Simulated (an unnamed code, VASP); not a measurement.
## LiAg4: VASP beside the unnamed code

INCAR

```
SYSTEM = LiAg4
ALGO = Normal
EDIFF = 1E-6
EDIFFG = -0.04
ENCUT = 600
GGA = PE
IBRION = 2
ISIF = 3
ISMEAR = 0
LASPH = .True.
LCHARG = .False.
LREAL = .False.
LWAVE = .False.
NELM = 80
NSW = 90
PREC = Accurate
SIGMA = 0.1
```

KPOINTS

```
k-points
0
Gamma
  4 4 4
  0 0 0
```

POSCAR

```
LiAg4
1.0
    4.6124238000      0.0000000000      0.0000000000
    0.0000000000      4.6124238000      0.0000000000
    0.0000000000      0.0000000000      4.6124238000
Li Ag
1 4
Direct
    0.0000000000      0.0000000000      0.0000000000
    0.0000000000      0.5000000000      0.5000000000
    0.5000000000      0.0000000000      0.5000000000
    0.5000000000      0.5000000000      0.0000000000
    0.5000000000      0.5000000000      0.5000000000
```

Input for the unnamed code:

```yaml
crystal:
  lattice:
    - [4.6124238, 0.0, 0.0]
    - [0.0, 4.6124238, 0.0]
    - [0.0, 0.0, 4.6124238]
  atoms:
    - { symbol: Li, position: [0.0, 0.0, 0.0] }
    - { symbol: Ag, position: [0.0, 0.5, 0.5] }
    - { symbol: Ag, position: [0.5, 0.0, 0.5] }
    - { symbol: Ag, position: [0.5, 0.5, 0.0] }
    - { symbol: Ag, position: [0.5, 0.5, 0.5] }
basis:
  ecutwfc: 420
kpoints:
  mp_grid: { grid: [4, 4, 4] }
hamiltonian:
  xc: pbe
scf:
  occupations: { method: gaussian, width: 0.1 }
  lower_state_search: "off"
output:
  forces: true
  stress: true
  eigenvalues: true
relax:
  adjacent_minimum: "off"
  f_tol: 0.04
  max_steps: 70
  cell: { stress_tol: 0.4 }
```

Alike in both runs: task relaxation of cell and atoms; functional PBE; k mesh 4 × 4 × 4; occupations gaussian, width 0.1 eV; no spin polarisation.

|  | VASP | unnamed code |
| --- | --- | --- |
| version | VASP 6.6.1 | unnamed code |
| potentials or method | VASP PAW PBE potentials, release 64 (Li_sv, Ag) | scalar-relativistic, plane waves, PAW |
| plane-wave cutoff (eV) | 600 | 420 |
| valence electrons in the cell | 47 | 79 |

The unnamed code gave:

| Property | Result |
| --- | --- |
| gap on the k mesh at the Fermi level, each at its own relaxed structure (eV) | none |
| relaxed volume (Å³/atom) | 27.40 |
| relaxed cell length with the largest relative difference (Å) | 5.155 |
| energy change over the relaxation (meV/atom) | -499 |

Question: What did VASP give for the same quantities?

Answer: gap on the k mesh at the Fermi level, each at its own relaxed structure (eV): none; relaxed volume (Å³/atom): 27.53; relaxed cell length with the largest relative difference (Å): 5.163; energy change over the relaxation (meV/atom): -487.

A gap of «none» marks a metal or a gap that the smearing closes. The two sets of potentials don't hold the same shells in valence.

Caveats: the cutoff is under 1.25 times the usual one of these potentials, so pressure, stress and relaxed cells hold a basis-set (Pulay) error (VASP); the volume moved by over 15 % (VASP).

Cost of the runs:

|  | VASP | unnamed code |
| --- | --- | --- |
| wall time | not given | 26 s |
| run on | 1 core | 1 thread |
| processor | AMD EPYC 7R43 (Zen 3) | Arm Neoverse V1 |
| launch command | `mpirun -np 1 vasp_std > vasp.out` | `dft run input.yaml --threads 1 --pin off --max-ram 2048MiB --backend cpu --events-out ev --progress --plain --runs-dir out` |

Each time is that of a single run on a shared host, so it is rough. The unnamed code's time covers its whole relaxation, of 7 steps. The unnamed code was a development build.
